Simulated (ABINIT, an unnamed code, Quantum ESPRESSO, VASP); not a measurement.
# Code comparison for N2 (P6_3/mmc, 4 atoms in the cell)

Self-consistent single point.

```
N2
1.0
    4.16723     0.00000     0.00000
   -2.08361     3.60893     0.00000
    0.00000     0.00000     7.00600
N
4
Direct
  0.33333   0.66667   0.32893
  0.66667   0.33333   0.67107
  0.66667   0.33333   0.82893
  0.33333   0.66667   0.17107
```

Shared settings, as the unnamed code writes them: kpoints.mp_grid.grid = 5 5 3; scf.occupations.method = fixed. Potentials and cutoffs stand in the table.

```csv
code,model,pressure (GPa),largest force (eV/Å),gap on the mesh (eV),cutoff
ABINIT,"PBEsol, norm-conserving pseudopotentials (PseudoDojo nc-sr-04 PBEsol standard)",-0.33,0.466,7.028,1143 eV
VASP,"PBEsol, VASP's PBE PAW potentials (set 64)",-1.57,1.519,7.012,400 eV
unnamed code,"PBEsol, PAW files made with PBE",-0.97,0.864,7.059,420 eV
Quantum ESPRESSO,"PBEsol, GBRV 1.5 ultrasoft (PBESOL) pseudopotentials",0.26,0.128,6.998,40 Ry
```

Gaps are read on the mesh.

The spread over the programs that give each value: pressure within 1.83 GPa; size of the largest force within 1.391 eV/Å; gap on the mesh within 0.061 eV. The forces also differ in direction: in VASP and Quantum ESPRESSO they push the two atoms of each molecule apart, in ABINIT and the unnamed code they pull them together. The runs thus disagree on the force by more than the spread in its size. They differ in potentials and cutoffs as well as in program, so this is no measure of the programs alone; the stiff N–N bond turns a small shift in its preferred length into a large force.

The unnamed code's pressure is given at a fixed set of plane waves, as the other plane-wave codes print theirs; with its correction for the finite basis it is -0.78 GPa.

VASP's run is marked for a possible Pulay error in its stress at this cutoff; no cutoff test was made.

VASP ran the fixed occupations as a Gaussian smearing of 0.01 eV.

The starting cell comes from a database of computed structures (which also holds hypothetical and non-ambient phases and stackings), without a prior relaxation at this level.

Left out of this page: GPAW, CP2K, FLEUR and SIESTA (not drawn, or without a comparable value).

Keys are those of the unnamed code.
